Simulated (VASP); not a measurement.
Given:

```xyz
2
Lattice="0.0000 1.9879 1.9879 1.9879 0.0000 1.9879 1.9879 1.9879 0.0000" Properties=species:S:1:pos:R:3 pbc="T T T"
Li     0.0000     0.0000     0.0000
H      1.9879     1.9879     1.9879
```

The numbers are results of PBEsol GGA, VASP's PBE PAW potentials (set 64) (plane waves; VASP 6.6.1), not measurements. Settings: 600 eV cut-off, 10×10×10 Γ-centred mesh, Gaussian smearing of 0.050 eV, potentials Li_sv H.

Stress in GPa, positive for a compressed cell; the cube axes lie along x, y and z, and the ions stay on their sites.

```tsv
strain	σxx	σyy	σzz
none	-0.03	-0.03	-0.03
εzz = +1.0 %	-0.13	-0.13	-0.91
εxx = +1.5 %, εyy = +1.5 %, εzz = +1.5 %	-1.58	-1.58	-1.58
εxx = +1.5 %, εzz = +1.5 %	-1.45	-0.34	-1.45
```

Q: Fit C11 and C12 to these rows, and predict the stress for εxx = -4.0 %, εyy = -4.0 %, εzz = -4.0 %.

A: Least squares on Δσ_i = −C11 ε_i − C12 (ε_j + ε_k) over all components shown gives C11 = 85 GPa and C12 = 10 GPa, and so σxx, σyy, σzz = 4.13, 4.13, 4.13 GPa. The run gave 5.62, 5.62, 5.62 GPa; the difference holds the non-linear terms and numerical noise.

Left out are shears, moved atoms, failed runs and, from the fit, strains over 2.5 %.

The compound is LiH in the rock salt structure.
